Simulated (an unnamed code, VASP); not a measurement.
# Cross-check of PtSe2 between VASP and the unnamed code, part 2 of 2

Aim: how closely do two programs agree when they are given the same cell, functional and k mesh? Of the first pair: The structure shown is the start of the unnamed-code relaxation below; VASP solves that cell, so the two are compared at the walk's first step.

VASP 6.6.1 and the unnamed code.

So far: Starting point; the unnamed code: relaxation, PBE with D3(BJ); VASP: single point, PBE with D3(BJ), start cell, pair 1.

### Step 3. VASP: single point, PBE with D3(BJ), start cell, pair 1 (continued)

Level of this step: PBE with D3(BJ); plane waves and PAW (Se, Pt) (VASP).

Numbers of over 12 decimals in the logs are rounded to 6 here.

From OUTCAR (step 3):

```text
ion  position               nearest neighbor table
   1  0.333  0.667  0.000-   3 2.58   3 2.58   3 2.58
   2  0.667  0.333  0.512-   3 2.58   3 2.58   3 2.58
   3  0.000  0.000  0.256-   1 2.58   2 2.58   2 2.58   1 2.58   2 2.58   1 2.58

  LATTYP: Found a hexagonal cell.
 ALAT       =     3.8600000000
 C/A-ratio  =     1.3160621762

 Subroutine GETGRP returns: Found 12 space group operations
 (whereof  6 operations were pure point group operations)

The static configuration has the point symmetry C_3v.
 The point group associated with its full space group is D_3d.

 Found     50 irreducible k-points:

   k-points           NKPTS =     50   k-points in BZ     NKDIM =     50   number of bands    NBANDS=     17

   dimension x,y,z NGX =    28 NGY =   28 NGZ =   36
   dimension x,y,z NGXF=    56 NGYF=   56 NGZF=   72

   ENCUT  =  400.0 eV  29.40 Ry    5.42 a.u.   6.29  6.29  8.28*2*pi/ulx,y,z

   NELECT =      22.0000    total number of electrons

 k-points in reciprocal lattice and weights: Automatic mesh
   0.00000000  0.00000000  0.00000000       0.003
   0.12500000 -0.00000000  0.00000000       0.016
   0.25000000 -0.00000000  0.00000000       0.016
   0.37500000 -0.00000000  0.00000000       0.016
   0.50000000 -0.00000000  0.00000000       0.008
   0.12500000  0.12500000  0.00000000       0.016
   0.25000000  0.12500000  0.00000000       0.031
   0.37500000  0.12500000  0.00000000       0.031
   0.25000000  0.25000000  0.00000000       0.016
[...]
0.25000000  0.25000000  0.50000000       0.016
   0.37500000  0.25000000  0.50000000       0.016

 average (electrostatic) potential at core
       1 -53.6440       2 -53.6440       3 -69.3263

 E-fermi :   5.5310

 k-point     1 :       0.0000    0.0000    0.0000
  band No.  band energies     occupation
    ...
      6       2.0138      2.00000
      7       2.0138      2.00000
      8       3.1971      2.00000
      9       4.5113      2.00000
     10       4.5113      2.00000
     11       5.9937      0.00000
     12       6.6537      0.00000
     13       6.6537      0.00000
     14       9.0537      0.00000
     15       9.1785      0.00000
    ...

 k-point     2 :       0.1250   -0.0000    0.0000
  band No.  band energies     occupation
    ...
      7       1.9083      2.00000
      8       2.8546      2.00000
      9       4.0316      2.00000
     10       4.3285      2.00000
     11       5.3403      2.00000
     12       6.7580      0.00000
     13       6.7830      0.00000
     14       9.9003      0.00000
     15      10.0684      0.00000
     16      12.2344      0.00000
    ...

 k-point     3 :       0.2500   -0.0000    0.0000
  band No.  band energies     occupation
    ...
      7       1.7470      2.00000
      8       2.3970      2.00000
      9       3.5724      2.00000
     10       3.7801      2.00000
     11       4.2664      2.00000
     12       6.7416      0.00000
     13       7.0865      0.00000
     14      10.2579      0.00000
     15      11.3530      0.00000
     16      12.9315      0.00000
    ...

 Edisp (eV)   -1.32713

  Total      -3.38228    -3.38228    -2.43626     0.00000     0.00000     0.00000
  in kB     -82.67069   -82.67069   -59.54771     0.00000     0.00000     0.00000
  external pressure =      -74.96 kB  Pullay stress =        0.00 kB

  energy-cutoff  :      400.00
  volume of cell :       65.55
      direct lattice vectors                 reciprocal lattice vectors
     3.860000000  0.000000000  0.000000000     0.259067358  0.149572611  0.000000000
    -1.930000000  3.342858000  0.000000000     0.000000000  0.299145222  0.000000000
     0.000000000  0.000000000  5.080000000     0.000000000  0.000000000  0.196850394

 POSITION                                       TOTAL-FORCE (eV/Angst)
 -----------------------------------------------------------------------------------
     -0.00000      2.22857      0.00000         0.000000     -0.000000      0.443436
      1.93000      1.11429      2.60000        -0.000000      0.000000     -0.443436
      0.00000      0.00000      1.30000        -0.000000      0.000000      0.000000
 -----------------------------------------------------------------------------------
    total drift:                               -0.000000      0.000000      0.000009

  FREE ENERGIE OF THE ION-ELECTRON SYSTEM (eV)
  ---------------------------------------------------
  free  energy   TOTEN  =       -15.5445479729 eV

  energy  without entropy=      -15.5444916676  energy(sigma->0) =      -15.54451982

 total charge
# of ion       s       p       d       tot
------------------------------------------
    1        1.488   2.184   0.055   3.727
    2        1.488   2.184   0.055   3.727
    3        0.640   0.596   7.973   9.209
--------------------------------------------------
tot          3.617   4.963   8.083  16.663

[... 3 further parts left out ...]
```

The k-mesh is coarse for a metal.

The run ends at a pressure of -7.50 GPa, with forces up to 0.44 eV/Å.

### Step 4. Side by side

Known differences besides the potentials themselves: fixed occupations in the unnamed code, narrow Gaussian smearing in VASP; the data sets hold 50 valence electrons in the unnamed code (on its default PAW (the set named soft_2) files) and 22 in VASP; the cutoff is 420 eV in the unnamed code and 400 eV in VASP. Total energies have different zeros and are not compared.

Forces (eV/Å; atoms numbered as in POSCAR):

| atom | unnamed code x, y, z | VASP x, y, z |
| --- | --- | --- |
| Se1 | 0.000, 0.000, 0.490 | 0.000, 0.000, 0.443 |
| Se2 | 0.000, 0.000, -0.490 | 0.000, 0.000, -0.443 |
| Pt3 | 0.000, 0.000, 0.000 | 0.000, 0.000, 0.000 |

The forces differ by 22 meV/Å r.m.s., which is 10.5 % of the r.m.s. force of 0.209 eV/Å (both taken over all components).

### Step 5. The unnamed code: relaxation, PBE with D3(BJ)

This run makes the geometry at which the two programs are then compared. The cell compared in this pair holds 60.58 Å³, against 65.55 Å³ for the pair before.

The structure compared here is the end of the unnamed-code relaxation.

This is the run of step 2 again, met here at its other cell.

### Step 6. VASP: single point, PBE with D3(BJ), cell relaxed in part, pair 2

The same cell, functional and mesh now go to VASP, with its own data sets.

File INCAR:

```
SYSTEM = PtSe2
PREC = Accurate
ENCUT = 500
EDIFF = 1E-06
NELM = 120
ISMEAR = 0
SIGMA = 0.01
LREAL = .FALSE.
ALGO = Normal
GGA = PE
IVDW = 12
NBANDS = 17
LASPH = .TRUE.
LORBIT = 11
LWAVE = .FALSE.
LCHARG = .FALSE.
ISIF = 2
GGA_COMPAT = .FALSE.
```

File POSCAR:

```
PtSe2
1.0
    3.8600000000      0.0000000000      0.0000000000
   -1.9300000000      3.3428580586      0.0000000000
    0.0000000000      0.0000000000      4.6945050358
Se Pt
2 1
Direct
    0.3333333333      0.6666666667      0.9932423277
    0.6666666667      0.3333333333      0.5185686959
    0.0000000000      0.0000000000      0.2559055118
```

File KPOINTS:

```
Automatic mesh
0
Gamma
8 8 6
0 0 0
```

PAW data sets: Se and Pt (PBE family, release 64).

Launch:

```
$ mpirun -np 1 vasp_std
```

What it wrote:

```text
[... set-up lines as in an earlier step ...]
 entering main loop
       N       E                     dE             d eps       ncg     rms          rms(c)
DAV:   1     0.105614196842E+03    0.10561E+03   -0.10026E+04  1700   0.112E+03
DAV:   2    -0.104938600570E+02   -0.11611E+03   -0.11325E+03  2138   0.213E+02
DAV:   3    -0.148785673057E+02   -0.43847E+01   -0.43491E+01  2056   0.425E+01
DAV:   4    -0.149100343823E+02   -0.31467E-01   -0.31451E-01  2142   0.388E+00
[...]
DAV:  11    -0.141921593043E+02   -0.19193E-05   -0.12354E-04  2103   0.994E-02    0.237E-02
DAV:  12    -0.141921587805E+02    0.52384E-06   -0.14728E-05  1939   0.289E-02    0.726E-03
DAV:  13    -0.141921587569E+02    0.23608E-07   -0.15076E-06  1738   0.728E-03
   1 F= -.15633733E+02 E0= -.15633689E+02  d E =-.881546E-04
```

From OUTCAR (step 6):

```text
 Edisp (eV)   -1.44157

  Total      -1.71379    -1.71379    -0.10580     0.00000     0.00000     0.00000
  in kB     -45.32865   -45.32865    -2.79831     0.00000     0.00000     0.00000
  external pressure =      -31.15 kB  Pullay stress =        0.00 kB

 POSITION                                       TOTAL-FORCE (eV/Angst)
 -----------------------------------------------------------------------------------
     -0.00000      2.22857      4.66278         0.000000     -0.000000     -0.046735
      1.93000      1.11429      2.43442        -0.000000      0.000000      0.046735
      0.00000      0.00000      1.20135         0.000000      0.000000      0.000000
 -----------------------------------------------------------------------------------
    total drift:                               -0.000000     -0.000000     -0.000009

  FREE ENERGIE OF THE ION-ELECTRON SYSTEM (eV)
  ---------------------------------------------------
  free  energy   TOTEN  =       -15.6337326319 eV

  energy  without entropy=      -15.6336444773  energy(sigma->0) =      -15.63368855

[... 1 part as in an earlier step ...]

[... 2 further parts left out ...]
[key lines of the parts left out:]
E-fermi :   6.4226
```

The run ends at a pressure of -3.12 GPa, with forces up to 0.047 eV/Å.

### Step 7. Side by side

What differs besides the data sets and the points named for the pairs above, as far as they apply: the data sets hold 50 valence electrons in the unnamed code (on its default PAW (the set named soft_2) files) and 22 in VASP; the cutoff is 420 eV in the unnamed code and 500 eV in VASP; the unnamed code's pressure holds a Pulay correction, VASP's none. Total energies have different zeros and are not compared.

Compared:

```
      quantity  unnamed  VASP  difference
pressure (GPa)   -3.00  -3.12       +0.12
```

Forces (eV/Å; atoms numbered as in POSCAR):

```
atom       unnamed x, y, z          VASP x, y, z
 Se1  0.000, 0.000, -0.001  0.000, 0.000, -0.047
 Se2   0.000, 0.000, 0.001   0.000, 0.000, 0.047
 Pt3   0.000, 0.000, 0.000   0.000, 0.000, 0.000
```

The forces differ by 22 meV/Å r.m.s., where the r.m.s. force is 0.000 eV/Å in the unnamed code and 0.022 eV/Å in VASP: the atoms lie near their places of rest in the unnamed code, so a percentage would say little (all taken over all components).

### Step 8. What came out

```
r.m.s. force difference (single point, PBE with D3(BJ), start cell, pair 1)           : 10 % of the r.m.s. force
r.m.s. force difference (single point, PBE with D3(BJ), cell relaxed in part, pair 2) : 22 meV/Å
```

**Reading.** The r.m.s. force difference is 10 % of the r.m.s. force (single point, PBE with D3(BJ), start cell, pair 1), beyond the 3 % picked in this series as the mark of a large difference. The data sets hold unlike numbers of valence electrons (50 in the unnamed code and 22 in VASP), so part of the differences may come from the potentials. What causes the difference of the single point, PBE with D3(BJ), start cell, pair 1 pair stays open here. What causes the difference of the single point, PBE with D3(BJ), cell relaxed in part, pair 2 pair stays open here. Such differences can come from data sets, numerical settings and the points named under the comparisons, not from the functional's error against experiment.

[Lines on the potential files, build, host, timing and source positions are cut from VASP's logs without a mark.]

[Logs are printed without paths, hosts, clocks, repeated set-up lines and the standing remarks that a program may print on its own settings, such as how far it seeks lower states.]

[Hosts, paths, dates, database ids (printed as entryN), source tags and the programs' standing remarks are cut or masked in the printed files.]

[VASP runs that did not converge can be left out without a line of their own.]
